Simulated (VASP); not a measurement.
These are PBE GGA, VASP's PBE PAW potentials (set 64) (plane waves; VASP 6.6.1) values and carry that method's errors.

VASP ran on this input.

### INCAR
```
SYSTEM  =  BN
PREC  =  Accurate; ENCUT  =  600; LREAL  =  .False.
LASPH  =  .True.
EDIFF  =  1E-7; NELM  =  100; ALGO  =  Normal
ISMEAR  =  0; SIGMA  =  0.05
GGA  =  PE
ISIF  =  2
LWAVE  =  .False.; LCHARG  =  .False.
```

File KPOINTS:
```
Automatic mesh
0
Gamma
10 10 4
0 0 0
```

POSCAR:
```
BN
1.0
  1.2187448419  -2.1109283687   0.0000000000
  1.2187448419   2.1109283687   0.0000000000
  0.0000000000   0.0000000000   7.6483295463
B N
2 2
Cart
  1.2187448419   0.7036441969   1.9120823866
  1.2187448419  -0.7036441969   5.7362471597
  1.2187448419  -0.7036441969   1.9120823866
  1.2187448419   0.7036441969   5.7362471597
```

POTCAR, in this order: B N (PBE.64 set). Program: vasp_std.

What VASP printed:

File OUTCAR:
```
 ion  position               nearest neighbor table
   1  0.333  0.667  0.250-   3 1.41   3 1.41   3 1.41
   2  0.667  0.333  0.750-   4 1.41   4 1.41   4 1.41
   3  0.667  0.333  0.250-   1 1.41   1 1.41   1 1.41
   4  0.333  0.667  0.750-   2 1.41   2 1.41   2 1.41
  LATTYP: Found a hexagonal cell.
 ALAT       =     2.4374900138
 C/A-ratio  =     3.1377890793
 Subroutine PRICEL returns:
 Original cell was already a primitive cell.
 Subroutine GETGRP returns: Found 24 space group operations
The static configuration has the point symmetry D_3d.
 The point group associated with its full space group is D_6h.
The dynamic configuration has the point symmetry D_3d.
 Subroutine INISYM returns: Found 24 space group operations
 Subroutine IBZKPT returns following result:
 Found     42 irreducible k-points:

 Following reciprocal coordinates:
            Coordinates               Weight
  0.000000  0.000000  0.000000      1.000000
  0.100000 -0.000000  0.000000      6.000000
  0.200000 -0.000000  0.000000      6.000000
  0.300000  0.000000  0.000000      6.000000
  0.400000  0.000000  0.000000      6.000000
...
```

**OSZICAR**
```
       N       E                     dE             d eps       ncg     rms          rms(c)
DAV:   1     0.848510589635E+02    0.84851E+02   -0.90020E+03  1008   0.137E+03
DAV:   2    -0.336560129160E+02   -0.11851E+03   -0.10690E+03  1444   0.301E+02
DAV:   3    -0.392664601175E+02   -0.56104E+01   -0.55779E+01  1280   0.704E+01
DAV:   4    -0.393318709451E+02   -0.65411E-01   -0.65366E-01  1272   0.805E+00
DAV:   5    -0.393329039051E+02   -0.10330E-02   -0.10328E-02  1304   0.103E+00    0.121E+01
DAV:   6    -0.355222291542E+02    0.38107E+01   -0.85474E+00  1212   0.257E+01    0.549E+00
DAV:   7    -0.350841924991E+02    0.43804E+00   -0.72722E-01  1272   0.768E+00    0.331E+00
DAV:   8    -0.349752960979E+02    0.10890E+00   -0.38773E-01  1212   0.489E+00    0.491E-01
DAV:   9    -0.349717912110E+02    0.35049E-02   -0.19036E-02  1196   0.128E+00    0.213E-01
DAV:  10    -0.349734727570E+02   -0.16815E-02   -0.15453E-03  1160   0.363E-01    0.418E-02
DAV:  11    -0.349736752430E+02   -0.20249E-03   -0.19624E-04  1220   0.141E-01    0.297E-02
DAV:  12    -0.349736801505E+02   -0.49075E-05   -0.47592E-05  1216   0.622E-02    0.464E-03
DAV:  13    -0.349736803749E+02   -0.22448E-06   -0.22558E-06  1272   0.135E-02    0.125E-03
DAV:  14    -0.349736805286E+02   -0.15363E-06   -0.24775E-07  1156   0.471E-03    0.532E-04
DAV:  15    -0.349736805266E+02    0.19693E-08   -0.54944E-09   896   0.828E-04
   1 F= -.34973681E+02 E0= -.34973681E+02  d E =-.902103E-20
```

### OUTCAR
```
------------------------ aborting loop because EDIFF is reached ----------------------------------------
  FORCE on cell =-STRESS in cart. coord.  units (eV):
  Direction    XX          YY          ZZ          XY          YZ          ZX
  --------------------------------------------------------------------------------------
  Total        7.8159933      7.8159962      0.0505956     -0.0000000      0.0000000      0.0000000
  in kB      318.2085816    318.2086965      2.0598722     -0.0000000      0.0000000      0.0000000
  external PRESSURE =     212.8257167 kB  Pullay stress =       0.0000000 kB
  volume of cell :       39.35
      direct lattice vectors                 reciprocal lattice vectors
     1.218744842 -2.110928369  0.000000000     0.410258147 -0.236862609  0.000000000
     1.218744842  2.110928369  0.000000000     0.410258147  0.236862609  0.000000000
     0.000000000  0.000000000  7.648329546     0.000000000  0.000000000  0.130747504
  FREE ENERGIE OF THE ION-ELECTRON SYSTEM (eV)
  ---------------------------------------------------
  free  energy   TOTEN  =       -34.9736805266 eV

  energy  without entropy=      -34.9736805266  energy(sigma->0) =      -34.97368053
```
(Selected blocks of OUTCAR.)

OUTCAR:
```
 val. band max:        1.4516672677   @ k =   0.3000   0.3000   0.0000

 cond. band min:       6.0919064955   @ k =   0.0000   0.0000   0.0000


 Fermi energy:         1.7614548329

 k-point     1 :       0.0000    0.0000    0.0000
  band No.  band energies     occupation
      1     -16.6565      2.00000
      2     -16.5684      2.00000
      3      -4.6001      2.00000
      4      -3.6298      2.00000
      5       0.3080      2.00000
      6       0.3081      2.00000
      7       0.3146      2.00000
      8       0.3147      2.00000
      9       6.0919      0.00000
     10      10.2216      0.00000
     11      13.4910      0.00000
     12      13.8120      0.00000

 k-point     2 :       0.1000   -0.0000    0.0000
  band No.  band energies     occupation
      1     -16.4517      2.00000
      2     -16.3660      2.00000
      3      -4.3177      2.00000
      4      -3.3621      2.00000
      5      -0.5081      2.00000
      6      -0.5056      2.00000
      7      -0.0883      2.00000
      8      -0.0804      2.00000
      9       6.4426      0.00000
     10      10.3454      0.00000
     11      13.4439      0.00000
     12      13.7465      0.00000

 k-point     3 :       0.2000   -0.0000    0.0000
  band No.  band energies     occupation
      1     -15.8529      2.00000
      2     -15.7742      2.00000
      3      -3.4863      2.00000
      4      -2.5782      2.00000
      5      -2.4682      2.00000
      6      -2.4630      2.00000
      7      -0.9754      2.00000
      8      -0.9653      2.00000
      9       7.4025      0.00000
     10      10.4501      0.00000
     11      12.6595      0.00000
     12      13.0518      0.00000

 k-point     4 :       0.3000    0.0000    0.0000
  band No.  band energies     occupation
      1     -14.9235      2.00000
      2     -14.8573      2.00000
      3      -4.7725      2.00000
      4      -4.7605      2.00000
      5      -2.1729      2.00000
      6      -1.8743      2.00000
...
```

Without a dispersion term in the relaxation, distances and binding between the weakly bound layers, chains or molecules are unreliable, and so is what depends on them.

The compound is BN in the hex structure. This cell was strained or had an atom moved on purpose.
